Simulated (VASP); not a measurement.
Calculation: optB86b-vdW, VASP's PBE PAW potentials (set 64) (plane waves; VASP).

A VASP calculation is set up with these files.

INCAR:
```
SYSTEM  =  TiN
PREC  =  Accurate; ENCUT  =  520; LREAL  =  F
LASPH  =  T
EDIFF  =  1E-7; NELM  =  100; ALGO  =  Normal
LMAXMIX  =  4
ISMEAR  =  1; SIGMA  =  0.1
GGA  =  MK; LUSE_VDW  =  T; AGGAC  =  0.0
PARAM1  =  0.1234; PARAM2  =  1.0
ISIF  =  2
LWAVE  =  F; LCHARG  =  F
```

File POSCAR:
```
TiN
1
    0.0000000000     2.1565364856     2.1565364856
    2.1565364856     0.0000000000     2.1565364856
    2.1565364856     2.1565364856     0.0000000000
Ti N
1 1
Direct
  0.0000000000   0.0000000000   0.0000000000
  0.5000000000   0.5000000000   0.5000000000
```

KPOINTS:
```
Regular mesh
0
G
 15 15 15
```

POTCAR, in this order: Ti_sv N (PBE.64 set). Program: vasp_std.

Output

OUTCAR:
```
 ion  position               nearest neighbor table
   1  0.000  0.000  0.000-   2 2.16   2 2.16   2 2.16   2 2.16   2 2.16   2 2.16
   2  0.500  0.500  0.500-   1 2.16   1 2.16   1 2.16   1 2.16   1 2.16   1 2.16
  LATTYP: Found a face centered cubic cell.
 ALAT       =     4.3130729712
 Subroutine PRICEL returns:
 Original cell was already a primitive cell.
 Subroutine GETGRP returns: Found 48 space group operations
The static configuration has the point symmetry O_h .
The dynamic configuration has the point symmetry O_h .
 Subroutine INISYM returns: Found 48 space group operations
 Subroutine IBZKPT returns following result:
 Found    120 irreducible k-points:

 Following reciprocal coordinates:
            Coordinates               Weight
  0.000000  0.000000  0.000000      1.000000
  0.066667  0.000000  0.000000      8.000000
  0.133333  0.000000  0.000000      8.000000
  0.200000  0.000000  0.000000      8.000000
  0.266667  0.000000  0.000000      8.000000
  0.333333  0.000000  0.000000      8.000000
  0.400000  0.000000  0.000000      8.000000
  0.466667  0.000000  0.000000      8.000000
  0.066667  0.066667  0.000000      6.000000
...
```

**OSZICAR**
```
       N       E                     dE             d eps       ncg     rms          rms(c)
DAV:   1     0.146052218257E+03    0.14605E+03   -0.88550E+03  2880   0.165E+03
DAV:   2    -0.804099480828E+01   -0.15409E+03   -0.14734E+03  3024   0.419E+02
DAV:   3    -0.203588575626E+02   -0.12318E+02   -0.12081E+02  3484   0.117E+02
DAV:   4    -0.209844415770E+02   -0.62558E+00   -0.62266E+00  4080   0.251E+01
DAV:   5    -0.210002982485E+02   -0.15857E-01   -0.15812E-01  3648   0.352E+00    0.174E+01
DAV:   6    -0.161824237611E+02    0.48179E+01   -0.33579E+01  3560   0.701E+01    0.678E+00
DAV:   7    -0.158183566666E+02    0.36407E+00   -0.40951E+00  3572   0.250E+01    0.445E+00
DAV:   8    -0.158749335633E+02   -0.56577E-01   -0.12474E+00  3236   0.157E+01    0.322E+00
DAV:   9    -0.157754520546E+02    0.99482E-01   -0.27322E-01  3204   0.767E+00    0.106E+00
DAV:  10    -0.157707068012E+02    0.47453E-02   -0.80599E-02  3220   0.410E+00    0.511E-01
DAV:  11    -0.157693344723E+02    0.13723E-02   -0.75346E-03  3348   0.116E+00    0.135E-01
DAV:  12    -0.157692587183E+02    0.75754E-04   -0.11818E-03  4088   0.517E-01    0.473E-02
DAV:  13    -0.157692368336E+02    0.21885E-04   -0.19232E-04  3808   0.199E-01    0.146E-02
DAV:  14    -0.157692367618E+02    0.71714E-07   -0.10850E-05  3372   0.390E-02    0.266E-03
DAV:  15    -0.157692366699E+02    0.91928E-07   -0.90159E-07  3672   0.107E-02
   1 F= -.15769237E+02 E0= -.15769374E+02  d E =0.413312E-03
```

File OUTCAR:
```
------------------------ aborting loop because EDIFF is reached ----------------------------------------
  FORCE on cell =-STRESS in cart. coord.  units (eV):
  Direction    XX          YY          ZZ          XY          YZ          ZX
  --------------------------------------------------------------------------------------
  Total       -1.8639017     -1.8639017     -1.8639017     -0.0000000      0.0000000      0.0000000
  in kB     -148.8789059   -148.8789059   -148.8789059     -0.0000000      0.0000000      0.0000000
  external PRESSURE =    -148.8789059 kB  Pullay stress =       0.0000000 kB
  volume of cell :       20.06
      direct lattice vectors                 reciprocal lattice vectors
     0.000000000  2.156536486  2.156536486    -0.231853253  0.231853253  0.231853253
     2.156536486  0.000000000  2.156536486     0.231853253 -0.231853253  0.231853253
     2.156536486  2.156536486  0.000000000     0.231853253  0.231853253 -0.231853253
 POSITION                                       TOTAL-FORCE (eV/Angst)
 -----------------------------------------------------------------------------------
      0.00000      0.00000      0.00000        -0.000000      0.000000     -0.000000
      2.15654      2.15654      2.15654         0.000000     -0.000000      0.000000
 -----------------------------------------------------------------------------------
    total drift:                                0.000000     -0.000000     -0.000000
  FREE ENERGIE OF THE ION-ELECTRON SYSTEM (eV)
  ---------------------------------------------------
  free  energy   TOTEN  =       -15.7692366699 eV

  energy  without entropy=      -15.7696499819  energy(sigma->0) =      -15.76937444
```
(Selected blocks of OUTCAR.)

### OUTCAR
```
 val. band max:       10.6336457602   @ k =  -0.4667   0.2667   0.0667

 cond. band min:      10.6806784235   @ k =   0.1333   0.0000   0.0000


 Fermi energy:        10.6378814159

 k-point     1 :       0.0000    0.0000    0.0000
  band No.  band energies     occupation
      1     -47.1076      2.00000
      2     -23.2280      2.00000
      3     -23.2280      2.00000
      4     -23.2280      2.00000
      5      -6.0264      2.00000
      6       8.7108      2.00000
      7       8.7108      2.00000
      8       8.7108      2.00000
      9      10.0853      2.00000
     10      10.0853      2.00000
     11      10.0853      2.00000
     12      11.1978     -0.00000

 k-point     2 :       0.0667    0.0000    0.0000
  band No.  band energies     occupation
      1     -47.1043      2.00000
      2     -23.2520      2.00000
      3     -23.2301      2.00000
      4     -23.2301      2.00000
      5      -5.9474      2.00000
      6       8.2339      2.00000
      7       8.3623      2.00000
      8       8.3623      2.00000
      9      10.2051      2.00000
     10      10.2051      2.00000
     11      10.3225      2.00008
     12      11.5599     -0.00000

 k-point     3 :       0.1333    0.0000    0.0000
  band No.  band energies     occupation
      1     -47.0948      2.00000
      2     -23.3196      2.00000
      3     -23.2360      2.00000
      4     -23.2360      2.00000
      5      -5.7190      2.00000
      6       7.2684      2.00000
      7       7.6934      2.00000
      8       7.6934      2.00000
      9      10.4529      2.02516
     10      10.4529      2.02516
     11      10.6807      0.34397
     12      12.3668     -0.00000

 k-point     4 :       0.2000    0.0000    0.0000
  band No.  band energies     occupation
      1     -47.0807      2.00000
      2     -23.4177      2.00000
      3     -23.2447      2.00000
      4     -23.2447      2.00000
      5      -5.3663      2.00000
      6       6.1745      2.00000
...
```

The compound is TiN in the rock salt structure. This cell is one point of a volume scan, at 1.06 of the reference volume. The electron count is odd and the run is not spin-polarised, which forces a metal.
